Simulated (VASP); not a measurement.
Method: PBE GGA, VASP's PBE PAW potentials (set 64) (plane waves; VASP 6.6.1).

VASP input:

**INCAR**
```
# general
SYSTEM   =  SrTe
PREC     =  Accurate
ENCUT    =  480
LREAL    =  .False.
LASPH    =  .True.

# electronic loop
EDIFF    =  1E-7   # SCF stop (eV)
NELM     =  100   # most electronic steps
ALGO     =  Normal
LMAXMIX  =  4   # l cut-off of mixed one-centre charges

# smearing
ISMEAR   =  0
SIGMA    =  0.05   # width (eV)

# functional
GGA      =  PE   # PBE

# ions
IBRION   =  2
NSW      =  40
ISIF     =  3
EDIFFG   =  -0.01   # ionic stop
PSTRESS  =  200   # kbar

# output
LWAVE    =  .False.
LCHARG   =  .False.
```

**KPOINTS**
```
Automatic mesh
0
Gamma
6 6 6
0 0 0
```

### POSCAR
```
SrTe
1
    0.0000000000     3.3617915911     3.3617915911
    3.3617915911     0.0000000000     3.3617915911
    3.3617915911     3.3617915911     0.0000000000
Sr Te
1 1
Direct
  0.0000000000   0.0000000000   0.0000000000
  0.5000000000   0.5000000000   0.5000000000
```

POTCAR, in this order: Sr_sv Te (PBE.64 set). Program: vasp_std.

The resulting files:

**OUTCAR**
```
 ion  position               nearest neighbor table
   1  0.000  0.000  0.000-   2 3.36   2 3.36   2 3.36   2 3.36   2 3.36   2 3.36
   2  0.500  0.500  0.500-   1 3.36   1 3.36   1 3.36   1 3.36   1 3.36   1 3.36
  LATTYP: Found a face centered cubic cell.
 ALAT       =     6.7235831822
 Subroutine PRICEL returns:
 Original cell was already a primitive cell.
 Subroutine GETGRP returns: Found 48 space group operations
The static configuration has the point symmetry O_h .
The dynamic configuration has the point symmetry O_h .
 Subroutine INISYM returns: Found 48 space group operations
 Subroutine IBZKPT returns following result:
 Found     16 irreducible k-points:

 Following reciprocal coordinates:
            Coordinates               Weight
  0.000000  0.000000  0.000000      1.000000
  0.166667  0.000000  0.000000      8.000000
  0.333333  0.000000  0.000000      8.000000
  0.500000  0.000000  0.000000      4.000000
  0.166667  0.166667  0.000000      6.000000
  0.333333  0.166667  0.000000     24.000000
  0.500000  0.166667  0.000000     24.000000
 -0.333333  0.166667  0.000000     24.000000
 -0.166667  0.166667  0.000000     12.000000
...
```

OSZICAR:
```
...
DAV:   4    -0.732630556048E+01    0.56888E-04   -0.33196E-04   640   0.112E-01    0.107E-01
DAV:   5    -0.732632079095E+01   -0.15230E-04   -0.15035E-04   636   0.693E-02    0.123E-02
DAV:   6    -0.732632067806E+01    0.11288E-06   -0.31983E-06   460   0.160E-02    0.699E-03
DAV:   7    -0.732632051241E+01    0.16565E-06   -0.21161E-07   436   0.421E-03    0.139E-03
DAV:   8    -0.732632049458E+01    0.17831E-07   -0.14457E-08   236   0.120E-03
   6 F= -.37800307E+00 E0= -.37800307E+00  d E =-.159570E+01
       N       E                     dE             d eps       ncg     rms          rms(c)
DAV:   1    -0.732427901388E+01    0.20415E-02   -0.15779E-04   416   0.103E-01    0.231E-02
DAV:   2    -0.732427458949E+01    0.44244E-05   -0.13687E-05   476   0.316E-02    0.144E-02
DAV:   3    -0.732427268100E+01    0.19085E-05   -0.32950E-06   640   0.129E-02    0.992E-03
DAV:   4    -0.732427288599E+01   -0.20499E-06   -0.61551E-07   620   0.487E-03    0.470E-03
DAV:   5    -0.732427328770E+01   -0.40172E-06   -0.30996E-07   532   0.314E-03    0.543E-04
DAV:   6    -0.732427333730E+01   -0.49593E-07   -0.61211E-09   200   0.722E-04
   7 F= -.37806605E+00 E0= -.37806605E+00  d E =-.629852E-04
       N       E                     dE             d eps       ncg     rms          rms(c)
DAV:   1    -0.731816799929E+01    0.61053E-02   -0.14262E-03   416   0.308E-01    0.695E-02
DAV:   2    -0.731812973574E+01    0.38264E-04   -0.12393E-04   476   0.954E-02    0.432E-02
DAV:   3    -0.731811277743E+01    0.16958E-04   -0.29976E-05   640   0.389E-02    0.297E-02
DAV:   4    -0.731811297070E+01   -0.19326E-06   -0.54785E-06   640   0.145E-02    0.140E-02
DAV:   5    -0.731811446321E+01   -0.14925E-05   -0.27381E-06   628   0.929E-03    0.163E-03
DAV:   6    -0.731811463065E+01   -0.16744E-06   -0.44590E-08   240   0.200E-03    0.914E-04
DAV:   7    -0.731811466768E+01   -0.37024E-07   -0.73707E-09   200   0.899E-04
   8 F= -.37823525E+00 E0= -.37823525E+00  d E =-.232180E-03
       N       E                     dE             d eps       ncg     rms          rms(c)
DAV:   1    -0.731802169198E+01    0.92939E-04   -0.32521E-07   336   0.472E-03    0.102E-03
DAV:   2    -0.731802166914E+01    0.22848E-07   -0.22032E-08   192   0.136E-03
   9 F= -.37823755E+00 E0= -.37823755E+00  d E =-.229973E-05
       N       E                     dE             d eps       ncg     rms          rms(c)
DAV:   1    -0.731774279224E+01    0.27890E-03   -0.27411E-06   420   0.134E-02    0.319E-03
DAV:   2    -0.731774265916E+01    0.13308E-06   -0.24525E-07   384   0.443E-03    0.216E-03
DAV:   3    -0.731774261932E+01    0.39839E-07   -0.53649E-08   216   0.189E-03
  10 F= -.37824439E+00 E0= -.37824439E+00  d E =-.913949E-05
       N       E                     dE             d eps       ncg     rms          rms(c)
DAV:   1    -0.731718494438E+01    0.55771E-03   -0.10728E-05   408   0.271E-02    0.592E-03
DAV:   2    -0.731718455974E+01    0.38463E-06   -0.80710E-07   476   0.785E-03    0.391E-03
DAV:   3    -0.731718442782E+01    0.13192E-06   -0.19403E-07   264   0.358E-03    0.302E-03
DAV:   4    -0.731718452106E+01   -0.93237E-07   -0.24177E-07   472   0.232E-03
  11 F= -.37825804E+00 E0= -.37825804E+00  d E =-.227968E-04
       N       E                     dE             d eps       ncg     rms          rms(c)
DAV:   1    -0.731606938365E+01    0.11150E-02   -0.46727E-05   416   0.559E-02    0.124E-02
DAV:   2    -0.731606799718E+01    0.13865E-05   -0.40487E-06   472   0.174E-02    0.796E-03
DAV:   3    -0.731606744688E+01    0.55031E-06   -0.10060E-06   616   0.708E-03    0.560E-03
DAV:   4    -0.731606759274E+01   -0.14587E-06   -0.11893E-07   336   0.269E-03    0.275E-03
DAV:   5    -0.731606778809E+01   -0.19534E-06   -0.30217E-07   464   0.257E-03    0.671E-04
DAV:   6    -0.731606781478E+01   -0.26698E-07   -0.21705E-09   192   0.382E-04
  12 F= -.37828475E+00 E0= -.37828475E+00  d E =-.495075E-04
       N       E                     dE             d eps       ncg     rms          rms(c)
DAV:   1    -0.731383841645E+01    0.22294E-02   -0.18680E-04   416   0.112E-01    0.251E-02
DAV:   2    -0.731383324555E+01    0.51709E-05   -0.16271E-05   476   0.346E-02    0.156E-02
DAV:   3    -0.731383100935E+01    0.22362E-05   -0.38730E-06   640   0.140E-02    0.108E-02
DAV:   4    -0.731383122614E+01   -0.21679E-06   -0.73196E-07   632   0.531E-03    0.511E-03
DAV:   5    -0.731383166799E+01   -0.44186E-06   -0.35886E-07   572   0.338E-03    0.588E-04
DAV:   6    -0.731383172444E+01   -0.56449E-07   -0.66967E-09   192   0.776E-04
  13 F= -.37833512E+00 E0= -.37833512E+00  d E =-.998742E-04
       N       E                     dE             d eps       ncg     rms          rms(c)
DAV:   1    -0.730937701197E+01    0.44547E-02   -0.74609E-04   416   0.223E-01    0.503E-02
DAV:   2    -0.730935683510E+01    0.20177E-04   -0.64863E-05   476   0.690E-02    0.313E-02
DAV:   3    -0.730934792917E+01    0.89059E-05   -0.15617E-05   624   0.281E-02    0.215E-02
DAV:   4    -0.730934819094E+01   -0.26177E-06   -0.29455E-06   632   0.106E-02    0.102E-02
DAV:   5    -0.730934918545E+01   -0.99451E-06   -0.14259E-06   628   0.671E-03    0.118E-03
DAV:   6    -0.730934930572E+01   -0.12027E-06   -0.23432E-08   212   0.146E-03    0.650E-04
DAV:   7    -0.730934932932E+01   -0.23600E-07   -0.39060E-09   196   0.642E-04
  14 F= -.37842413E+00 E0= -.37842413E+00  d E =-.188886E-03
       N       E                     dE             d eps       ncg     rms          rms(c)
DAV:   1    -0.730045611765E+01    0.88932E-02   -0.29875E-03   416   0.447E-01    0.101E-01
DAV:   2    -0.730037657809E+01    0.79540E-04   -0.25973E-04   476   0.138E-01    0.627E-02
DAV:   3    -0.730034111852E+01    0.35460E-04   -0.62901E-05   624   0.564E-02    0.430E-02
DAV:   4    -0.730034101112E+01    0.10740E-06   -0.11672E-05   632   0.211E-02    0.203E-02
DAV:   5    -0.730034346174E+01   -0.24506E-05   -0.56846E-06   636   0.134E-02    0.236E-03
DAV:   6    -0.730034372349E+01   -0.26175E-06   -0.10274E-07   316   0.291E-03    0.135E-03
DAV:   7    -0.730034377433E+01   -0.50837E-07   -0.10331E-08   200   0.111E-03
  15 F= -.37855536E+00 E0= -.37855536E+00  d E =-.320118E-03
       N       E                     dE             d eps       ncg     rms          rms(c)
DAV:   1    -0.728262214077E+01    0.17722E-01   -0.11970E-02   416   0.895E-01    0.202E-01
DAV:   2    -0.728230583313E+01    0.31631E-03   -0.10395E-03   476   0.277E-01    0.126E-01
DAV:   3    -0.728216404546E+01    0.14179E-03   -0.25480E-04   624   0.113E-01    0.858E-02
DAV:   4    -0.728216161408E+01    0.24314E-05   -0.45753E-05   632   0.418E-02    0.403E-02
DAV:   5    -0.728216837728E+01   -0.67632E-05   -0.22580E-05   636   0.267E-02    0.471E-03
DAV:   6    -0.728216899039E+01   -0.61311E-06   -0.43292E-07   440   0.580E-03    0.283E-03
DAV:   7    -0.728216909546E+01   -0.10507E-06   -0.29279E-08   240   0.195E-03    0.480E-04
DAV:   8    -0.728216909273E+01    0.27230E-08   -0.47034E-09   208   0.678E-04
  16 F= -.37863016E+00 E0= -.37863016E+00  d E =-.394913E-03
       N       E                     dE             d eps       ncg     rms          rms(c)
DAV:   1    -0.728606752829E+01   -0.38984E-02   -0.53887E-04   416   0.190E-01    0.430E-02
DAV:   2    -0.728605404474E+01    0.13484E-04   -0.47127E-05   476   0.588E-02    0.268E-02
DAV:   3    -0.728604782542E+01    0.62193E-05   -0.11168E-05   640   0.238E-02    0.185E-02
DAV:   4    -0.728604704592E+01    0.77950E-06   -0.21450E-06   640   0.908E-03    0.872E-03
DAV:   5    -0.728604656610E+01    0.47982E-06   -0.10350E-06   628   0.572E-03    0.101E-03
DAV:   6    -0.728604647868E+01    0.87421E-07   -0.17074E-08   204   0.125E-03
  17 F= -.37863525E+00 E0= -.37863525E+00  d E =-.400002E-03
```

OUTCAR:
```
------------------------ aborting loop because EDIFF is reached ----------------------------------------
  FORCE on cell =-STRESS in cart. coord.  units (eV):
  Direction    XX          YY          ZZ          XY          YZ          ZX
  --------------------------------------------------------------------------------------
  Total        6.9072924      6.9072924      6.9072924      0.0000000      0.0000000      0.0000000
  in kB      199.9965594    199.9965594    199.9965594      0.0000000      0.0000000      0.0000000
  external PRESSURE =      -0.0034406 kB  Pullay stress =     200.0000000 kB
  volume of cell :       55.33
      direct lattice vectors                 reciprocal lattice vectors
    -0.000000000  3.024511925  3.024511925    -0.165315929  0.165315929  0.165315929
     3.024511925 -0.000000000  3.024511925     0.165315929 -0.165315929  0.165315929
     3.024511925  3.024511925  0.000000000     0.165315929  0.165315929 -0.165315929
 POSITION                                       TOTAL-FORCE (eV/Angst)
 -----------------------------------------------------------------------------------
      0.00000      0.00000      0.00000        -0.000000      0.000000     -0.000000
      3.02451      3.02451      3.02451         0.000000      0.000000      0.000000
 -----------------------------------------------------------------------------------
    total drift:                                0.000000      0.000000      0.000000
  FREE ENERGIE OF THE ION-ELECTRON SYSTEM (eV)
  ---------------------------------------------------
  free  energy   TOTEN  =        -7.2860464787 eV

  energy  without entropy=       -7.2860464787  energy(sigma->0) =       -7.28604648
  enthalpy is  TOTEN    =        -0.3786352488 eV   P V=        6.9074112299

 reached required accuracy - stopping structural energy minimisation
```
(Selected blocks of OUTCAR.)

### CONTCAR
```
SrTe
   1.00000000000000
    -0.0000000000000000    3.0245119246734902    3.0245119246734902
     3.0245119246734893   -0.0000000000000000    3.0245119246734902
     3.0245119246734893    3.0245119246734902    0.0000000000000000
  Sr              Te
     1     1
Direct
     0.0000000000000000    0.0000000000000000    0.0000000000000000
     0.5000000000000000    0.5000000000000000    0.5000000000000000
```

Energy and stress use the plane-wave basis of the starting cell.

The compound is SrTe in the rock salt structure. This run relaxes it under an external pressure of 20 GPa. Symmetry was kept, so distortions that lower it aren't found.
